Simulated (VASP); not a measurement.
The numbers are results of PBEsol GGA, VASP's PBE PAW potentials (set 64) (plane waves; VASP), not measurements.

VASP ran on this input.

**POSCAR**
```
PbI2
1
    4.6035560000     0.0000000000     0.0000000000
   -2.3017780000     3.9867960000     0.0000000000
    0.0000000000     0.0000000000    17.7422140000
Pb I
1 2
Direct
  0.0000000000   0.0000000000   0.5000000000
  0.3333330000   0.6666670000   0.6054610000
  0.6666670000   0.3333330000   0.3945390000
```

File KPOINTS:
```
Automatic mesh
0
Gamma
7 7 1
0 0 0
```

INCAR:
```
# general
SYSTEM =PbI2
PREC   =Accurate
ENCUT  =300   # plane-wave cut-off (eV)
LREAL  =.False.
LASPH  =.True.

# electronic loop
EDIFF  =1E-6   # SCF stop (eV)
NELM   =100
ALGO   =Normal
LMAXMIX=4   # l cut-off of mixed one-centre charges

# smearing
ISMEAR =0
SIGMA  =0.05   # width (eV)

# functional
GGA    =PS   # PBEsol

# ions
ISIF   =2   # forces and stress, cell fixed

# output
LWAVE  =.False.
LCHARG =.False.
```

POTCAR, in this order: Pb_d I (PBE.64 set). Program: vasp_std.

At this cut-off the stress carries a Pulay error, which pulls relaxed volumes low. The cell holds a wide vacuum, so values per volume refer to the whole cell.

Task: What does the run give for the energy per atom (σ→0)?

Result: 
energy per atom (σ→0): -298.9 kJ/mol-atom

OSZICAR:
```
...
DAV:  12    -0.929278431226E+01   -0.21821E-04   -0.89221E-06   304   0.192E-02    0.630E-03
DAV:  13    -0.929278997581E+01   -0.56636E-05   -0.67237E-07   242   0.578E-03    0.148E-03
DAV:  14    -0.929281929030E+01   -0.29314E-04   -0.14097E-06   242   0.859E-03    0.477E-03
DAV:  15    -0.929282712735E+01   -0.78371E-05   -0.36735E-07   280   0.370E-03    0.121E-03
DAV:  16    -0.929283312648E+01   -0.59991E-05   -0.17899E-07   252   0.288E-03    0.868E-04
DAV:  17    -0.929283492591E+01   -0.17994E-05   -0.44240E-08   218   0.139E-03    0.347E-04
DAV:  18    -0.929283527016E+01   -0.34425E-06   -0.82335E-09   168   0.713E-04
   1 F= -.92928353E+01 E0= -.92928353E+01  d E =-.381549E-17
```

The cell is a sheet with vacuum, built from a generated structure.
